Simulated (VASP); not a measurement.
# ScCd (Fm-3m) in VASP: notebook

The runs below take ScCd through single point, with r2SCAN, r2SCAN+U.

All numbers are computed with VASP 6.6.1; they aren't measurements. Logs are shortened: lines on timing, memory, paths and dates and some standing lists are left out, and cuts for length are marked.

**1. The cell of the first run**

It takes space group Fm-3m (No. 225, cubic). Conventional cell: a = 5.228 Å, b = 5.228 Å, c = 5.228 Å, α = 90.00°, β = 90.00°, γ = 90.00°. Sc (site symmetry m-3m) has 6 Cd at 2.61 Å within 3.4 Å. Within 3.4 Å of Cd (site symmetry m-3m) lie 6 Sc at 2.61 Å.

**2. Single point, r2SCAN, collinear spin**

POSCAR reads:

```
ScCd
1.0
    0.0000000000      2.6140280000      2.6140280000
    2.6140280000      0.0000000000      2.6140280000
    2.6140280000      2.6140280000      0.0000000000
Sc Cd
1 1
Direct
    0.5000000000      0.5000000000      0.5000000000
    0.0000000000      0.0000000000      0.0000000000
```

INCAR.step1 reads:

```
  PREC = Accurate
  ENCUT = 550
  ISMEAR = -1
  SIGMA = 0.1
  LREAL = F
  LASPH = T
  NELM = 200
  ISPIN = 2
  MAGMOM = 2 2
  LMAXMIX = 4
  NBANDS = 22
  GGA = PE
  ALGO = Normal
  EDIFF = 1E-5
  LWAVE = T
  LCHARG = F
  GGA_COMPAT = F
```

INCAR.step2 reads:

```
  PREC = Accurate
  ENCUT = 550
  EDIFF = 1E-6
  ISMEAR = -1
  SIGMA = 0.1
  LREAL = F
  LASPH = T
  NELM = 200
  ALGO = Normal
  ISIF = 2
  LWAVE = F
  LCHARG = F
  ISPIN = 2
  MAGMOM = 2 2
  LORBIT = 11
  LMAXMIX = 4
  METAGGA = R2SCAN
  LMIXTAU = T
  NBANDS = 22
  ISTART = 1
  GGA_COMPAT = F
```

KPOINTS reads:

```
Automatic mesh
0
Gamma
  6 6 6
```

Potentials or basis: VASP PAW PBE potentials, release 64 (Sc_sv, Cd).

Run with:

```console
$ cat potpaw_PBE.64/Sc_sv/POTCAR potpaw_PBE.64/Cd/POTCAR > POTCAR
$ cp INCAR.step1 INCAR
$ mpirun -np 1 vasp_std > vasp.out
$ cp INCAR.step2 INCAR
$ mpirun -np 1 vasp_std > vasp.out
```

OUTCAR:

```text
PREC = Accurate
   ENCUT = 550
   EDIFF = 1E-6
   ISMEAR = -1
   LREAL = F
   LASPH = T
   NELM = 200
   ISIF = 2
   ISPIN = 2
   LORBIT = 11
   METAGGA = R2SCAN
   ISTART = 1

 ion  position               nearest neighbor table
   1  0.500  0.500  0.500-   2 2.61   2 2.61   2 2.61   2 2.61   2 2.61   2 2.61
   2  0.000  0.000  0.000-   1 2.61   1 2.61   1 2.61   1 2.61   1 2.61   1 2.61

  LATTYP: Found a face centered cubic cell.
 ALAT       =     5.2280560000

  Lattice vectors:

 A1 = (   0.0000000000,   2.6140280000,   2.6140280000)
 A2 = (   2.6140280000,   0.0000000000,   2.6140280000)
 A3 = (   2.6140280000,   2.6140280000,   0.0000000000)

Analysis of symmetry for initial positions (statically):
=====================================================================
 Subroutine PRICEL returns:
 Original cell was already a primitive cell.

 Routine SETGRP: Setting up the symmetry group for a
 face centered cubic supercell.

 Subroutine GETGRP returns: Found 48 space group operations
 (whereof 48 operations were pure point group operations)
 out of a pool of 48 trial point group operations.

The static configuration has the point symmetry O_h .

Analysis of symmetry for dynamics (positions and initial velocities):
=====================================================================
 Subroutine PRICEL returns:
 Original cell was already a primitive cell.

 Routine SETGRP: Setting up the symmetry group for a
 face centered cubic supercell.

 Subroutine GETGRP returns: Found 48 space group operations
 (whereof 48 operations were pure point group operations)
 out of a pool of 48 trial point group operations.

The dynamic configuration has the point symmetry O_h .

Analysis of structural, dynamic, and magnetic symmetry:
=====================================================================
 Subroutine PRICEL returns:
 Original cell was already a primitive cell.

 Routine SETGRP: Setting up the symmetry group for a
 face centered cubic supercell.

 Subroutine GETGRP returns: Found 48 space group operations
 (whereof 48 operations were pure point group operations)
 out of a pool of 48 trial point group operations.

The overall configuration has the point symmetry O_h .

 Subroutine INISYM returns: Found 48 space group operations
 (whereof 48 operations are pure point group operations),
 and found     1 'primitive' translations

----------------------------------------------------------------------------------------

                                     Primitive cell

  volume of cell :      35.7241

  direct lattice vectors                    reciprocal lattice vectors
     0.000000000  2.614028000  2.614028000    -0.191275686  0.191275686  0.191275686
     2.614028000  0.000000000  2.614028000     0.191275686 -0.191275686  0.191275686
     2.614028000  2.614028000  0.000000000     0.191275686  0.191275686 -0.191275686

  length of vectors
     3.696793850  3.696793850  3.696793850     0.331299207  0.331299207  0.331299207

  position of ions in fractional coordinates (direct lattice)
     0.500000000  0.500000000  0.500000000
     0.000000000  0.000000000  0.000000000

  ion indices of the primitive-cell ions
   primitive index   ion index
                 1           1
                 2           2

----------------------------------------------------------------------------------------

 KPOINTS: Automatic mesh

Automatic generation of k-mesh.
 Grid dimensions read from file:
 generate k-points for:    6    6    6

 Generating k-lattice:

  Cartesian coordinates                     Fractional coordinates (reciprocal lattice)
    -0.031879281  0.031879281  0.031879281     0.166666667  0.000000000  0.000000000
     0.031879281 -0.031879281  0.031879281     0.000000000  0.166666667  0.000000000
     0.031879281  0.031879281 -0.031879281     0.000000000  0.000000000  0.166666667

  Length of vectors
     0.055216535  0.055216535  0.055216535

  Shift w.r.t. Gamma in fractional coordinates (k-lattice)
     0.000000000  0.000000000  0.000000000

 Subroutine IBZKPT returns following result:
 ===========================================

 Found     16 irreducible k-points:

 Following reciprocal coordinates:
            Coordinates               Weight
  0.000000  0.000000  0.000000      1.000000
  0.166667  0.000000  0.000000      8.000000
  0.333333  0.000000  0.000000      8.000000
  0.500000  0.000000  0.000000      4.000000
  0.166667  0.166667  0.000000      6.000000
  0.333333  0.166667  0.000000     24.000000
[... 8 lines left out ...]
 -0.333333  0.333333  0.166667     24.000000
 -0.333333  0.500000  0.166667     12.000000
   k-points           NKPTS =     16   k-points in BZ     NKDIM =     16   number of bands    NBANDS=     22
   number of dos      NEDOS =    301   number of ions     NIONS =      2
   total plane-waves  NPLWV =  21952
   dimension x,y,z NGX =    28 NGY =   28 NGZ =   28
   dimension x,y,z NGXF=    56 NGYF=   56 NGZF=   56
   ions per type =               1   1
   NGX,Y,Z   is equivalent  to a cutoff of  12.59, 12.59, 12.59 a.u.
   NGXF,Y,Z  is equivalent  to a cutoff of  25.18, 25.18, 25.18 a.u.
 SYSTEM =  unknown system
   PREC   = accura    normal or accurate (medium, high low for compatibility)
   ISTART =      1    job   : 0-new  1-cont  2-samecut
   ICHARG =      0    charge: 1-file 2-atom 10-const
   ISPIN  =      2    spin polarized calculation?
   LNONCOLLINEAR =      F non collinear calculations
   LSORBIT =      F    spin-orbit coupling
   LASPH  =      T    aspherical Exc in radial PAW
   ENCUT  =  550.0 eV  40.42 Ry    6.36 a.u.   7.07  7.07  7.07*2*pi/ulx,y,z
   NELM   =    200;   NELMIN=  2; NELMDL=  0     # of ELM steps
   EDIFF  = 0.1E-05   stopping-criterion for ELM
   LREAL  =      F    real-space projection
   EDIFFG = 0.1E-04   stopping-criterion for IOM
   NSW    =      0    number of steps for IOM
   IBRION =     -1    ionic relax: 0-MD 1-quasi-New 2-CG
   NFREE  =      0    steps in history (QN), initial steepest desc. (CG)
   ISIF   =      2    stress and relaxation
   ISYM   =      2    0-nonsym 1-usesym 2-fastsym
   POTIM  = 0.5000    time-step for ionic-motion
   TEBEG  =    0.0;   TEEND  =   0.0 temperature during run
   PSTRESS=    0.0 pullay stress
   NELECT =      23.0000    total number of electrons
   NUPDOWN=      -1.0000    fix difference up-down
   EMIN   =  10.00;   EMAX   =-10.00  energy-range for DOS
   EFERMI =   0.00;   METHOD = LEGACY
   ISMEAR =    -1;   SIGMA  =   0.10  broadening in eV -4-tet -1-fermi 0-gaus
   EFERMI_NEDOS =   21; number of points for ismear=-14 and -15
   IALGO  =     38    algorithm
   IMIX   =      4    mixing-type and parameters
     AMIX     =   0.40;   BMIX     =  1.00
     AMIX_MAG =   1.60;   BMIX_MAG =  1.00
  volume/ion in A,a.u.               =      17.86       120.54
  Fermi-wavevector in a.u.,A,eV,Ry     =   1.413613  2.671341 27.188547  1.998302
  Thomas-Fermi vector in A             =   2.535241
   LORBIT       =     11    0 simple, 1 ext, 2 COOP (PROOUT), +10 PAW based schemes
   METAGGA = R2SCAN    functional components
   LHFCALC =     F    Hartree Fock is set to
   AEXX    =    0.0000 exact exchange contribution
   IVDW    =     0    specifies the selected vdW correction
   LEPSILON=     F    determine dielectric tensor
   LRPA    =     F    only Hartree local field effects (RPA)
 spin polarized calculation
  energy-cutoff  :      550.00
  volume of cell :       35.72
 maximum number of plane-waves:      1063
   NGX = 15   NGY = 15   NGZ = 15

 number of electron      22.9999998 magnetization       0.0000069

 number of electron      22.9999998 magnetization      -0.0000010

 Free energy of the ion-electron system (eV)
  ---------------------------------------------------
  ext. energy  EPLUGINS =         0.00000000
  ---------------------------------------------------
  free energy    TOTEN  =       -30.01448881 eV

  energy without entropy =      -29.96744325  energy(sigma->0) =      -29.99096603

 E-fermi :   5.0420     XC(G=0): -12.5459

 val. band max:        4.9097413837   @ k =   0.5000   0.3333   0.0000
 cond. band min:       5.1140376460   @ k =   0.5000   0.0000   0.0000
 fundamental gap:      0.2042962623
 Fermi energy:         5.0419687383

 spin component 1

 k-point     1 :       0.0000    0.0000    0.0000
  band No.  band energies     occupation
      1     -46.3762      1.00000
      2     -24.0706      1.00000
      3     -24.0706      1.00000
      4     -24.0706      1.00000
      5      -5.2884      1.00000
      6      -5.2884      1.00000
[... 14 lines left out ...]
     21      20.6023      0.00000
     22      20.6023      0.00000
[... 351 lines left out ...]
 k-point    16 :      -0.3333    0.5000    0.1667
  band No.  band energies     occupation
      1     -46.3568      1.00000
      2     -24.1889      1.00000
      3     -24.1467      1.00000
      4     -24.1425      1.00000
      5      -5.2066      1.00000
      6      -5.1894      1.00000
[... 14 lines left out ...]
     21      20.4384      0.00000
     22      23.2431      0.00000
 Fermi energy:         5.0419687383

 spin component 2

 k-point     1 :       0.0000    0.0000    0.0000
  band No.  band energies     occupation
      1     -46.3762      1.00000
      2     -24.0706      1.00000
      3     -24.0706      1.00000
      4     -24.0706      1.00000
      5      -5.2884      1.00000
      6      -5.2884      1.00000
[... 14 lines left out ...]
     21      20.6023      0.00000
     22      20.6023      0.00000
[... 352 lines left out ...]
  band No.  band energies     occupation
      1     -46.3568      1.00000
      2     -24.1889      1.00000
      3     -24.1467      1.00000
      4     -24.1425      1.00000
      5      -5.2066      1.00000
      6      -5.1894      1.00000
[... 14 lines left out ...]
     21      20.4384      0.00000
     22      23.2431      0.00000

------------------------ aborting loop because EDIFF is reached ----------------------------------------

  FORCE on cell =-STRESS in cart. coord.  units (eV):
  Direction    XX          YY          ZZ          XY          YZ          ZX
  --------------------------------------------------------------------------------------
  -------------------------------------------------------------------------------------
  Total        8.4518457      8.4518457      8.4518457      0.0000000      0.0000000      0.0000000
  in kB      379.0543129    379.0543129    379.0543129      0.0000000      0.0000000      0.0000000
  external PRESSURE =     379.0543129 kB  Pullay stress =       0.0000000 kB

 VOLUME and BASIS-vectors are now :
 -----------------------------------------------------------------------------
  energy-cutoff  :      550.00
  volume of cell :       35.72
      direct lattice vectors                 reciprocal lattice vectors
     0.000000000  2.614028000  2.614028000    -0.191275686  0.191275686  0.191275686
     2.614028000  0.000000000  2.614028000     0.191275686 -0.191275686  0.191275686
     2.614028000  2.614028000  0.000000000     0.191275686  0.191275686 -0.191275686

 POSITION                                       TOTAL-FORCE (eV/Angst)
 -----------------------------------------------------------------------------------
      2.61403      2.61403      2.61403         0.000000     -0.000000      0.000000
      0.00000      0.00000      0.00000        -0.000000      0.000000     -0.000000
 -----------------------------------------------------------------------------------
    total drift:                                0.000000      0.000000      0.000000

  FREE ENERGIE OF THE ION-ELECTRON SYSTEM (eV)
  ---------------------------------------------------
  free  energy   TOTEN  =       -30.0144888088 eV

  energy  without entropy=      -29.9674432455  energy(sigma->0) =      -29.99096603

 total charge

# of ion       s       p       d       tot
------------------------------------------
    1        2.232   6.207   1.217   9.656
    2        0.783   0.481   9.449  10.713
--------------------------------------------------
tot          3.015   6.688  10.666  20.369

 magnetization (x)

# of ion       s       p       d       tot
------------------------------------------
    1        0.000   0.000  -0.000  -0.000
    2        0.000   0.000  -0.000   0.000
--------------------------------------------------
tot          0.000   0.000  -0.000  -0.000
```

Run time: 1.8 min. Hardware: 1 thread of Intel Xeon 8481C, shared host; peak memory 0.19 GiB.

Results:

- Free energy: -30.0145 eV
- Pressure: 37.9 GPa
- Net moment: 0.00 μB per cell
- Valence electrons inside the program's atomic spheres: Sc 9.66; Cd 10.71

Levels at points of the mesh, in eV from the Fermi level:
Spin up:
```tsv
k point	band 8	band 9	band 10	band 11	band 12	band 13	band 14	band 15
(0.00, 0.00, 0.00)	-10.13	-10.13	-8.52	1.89	1.89	1.89	3.05	3.05
(0.50, 0.00, 0.00)	-9.71	-9.71	-3.84	-3.72	0.07	0.07	2.87	2.87
(0.50, 0.50, 0.00)	-9.60	-9.60	-4.29	-2.00	0.47	3.35	3.35	3.43
```
Spin down:
```csv
k point,band 7,band 8,band 9,band 10,band 11,band 12,band 13,band 14,band 15,band 16
"(0.00, 0.00, 0.00)",-10.13,-10.13,-10.13,-8.52,1.89,1.89,1.89,3.05,3.05,8.71
"(0.50, 0.00, 0.00)",-10.00,-9.71,-9.71,-3.84,-3.72,0.07,0.07,2.87,2.87,4.02
"(0.50, 0.50, 0.00)",-10.12,-9.60,-9.60,-4.29,-2.00,0.47,3.35,3.35,3.43,3.43
```

Caveat: the cell stands under pressure; the PAW data sets were made with another functional, which shifts forces and pressure a little.

**3. Single point, r2SCAN**

POSCAR is that of step 2.

INCAR.step1 reads:

```
PREC = Accurate ; ENCUT = 550
ISMEAR = 1 ; SIGMA = 0.05
LREAL = F ; LASPH = T
NELM = 120 ; NBANDS = 18
GGA = PE ; ALGO = Normal
EDIFF = 1E-5 ; LWAVE = T
LCHARG = F ; GGA_COMPAT = F
```

INCAR.step2 reads:

```
PREC = Accurate ; ENCUT = 550
EDIFF = 1E-6 ; ISMEAR = 1
SIGMA = 0.05 ; LREAL = F
LASPH = T ; NELM = 120
ALGO = Normal ; ISIF = 2
LWAVE = F ; LCHARG = F
METAGGA = R2SCAN ; LMIXTAU = T
NBANDS = 18 ; ISTART = 1
GGA_COMPAT = F
```

KPOINTS reads:

```
regular mesh
0
Gamma
  6 6 6
```

Potentials or basis: VASP PAW PBE potentials, release 64 (Sc_sv, Cd).

Run with:

```console
$ cat potpaw_PBE.64/Sc_sv/POTCAR potpaw_PBE.64/Cd/POTCAR > POTCAR
$ cp INCAR.step1 INCAR
$ mpirun -np 1 vasp_std > vasp.out
$ cp INCAR.step2 INCAR
$ mpirun -np 1 vasp_std > vasp.out
```

Run time: 58 s. Hardware: 1 thread of Intel Xeon 8481C, shared host; peak memory 0.17 GiB.

Results (log left out):

```yaml
Free_energy: -29.9873 eV
Pressure: 37.8 GPa
Band_gap_on_the_k_mesh: zero (an odd number of electrons rules out a gap without spin polarisation)
```

Levels at points of the mesh, in eV from the Fermi level:
| k point | band 7 | band 8 | band 9 | band 10 | band 11 | band 12 | band 13 | band 14 | band 15 | band 16 |
| --- | --- | --- | --- | --- | --- | --- | --- | --- | --- | --- |
| (0.00, 0.00, 0.00) | -10.01 | -10.01 | -10.01 | -8.39 | 2.02 | 2.02 | 2.02 | 3.18 | 3.18 | 8.83 |
| (0.50, 0.00, 0.00) | -9.88 | -9.59 | -9.59 | -3.71 | -3.59 | 0.20 | 0.20 | 2.99 | 2.99 | 4.14 |
| (0.50, 0.50, 0.00) | -10.00 | -9.48 | -9.48 | -4.16 | -1.87 | 0.60 | 3.47 | 3.47 | 3.56 | 3.56 |

Caveat: the cell stands under pressure; the PAW data sets were made with another functional, which shifts forces and pressure a little.

(Continued in part 2 of 2.)

The gap in the log of VASP goes by the Fermi energy; the results here count the filled bands.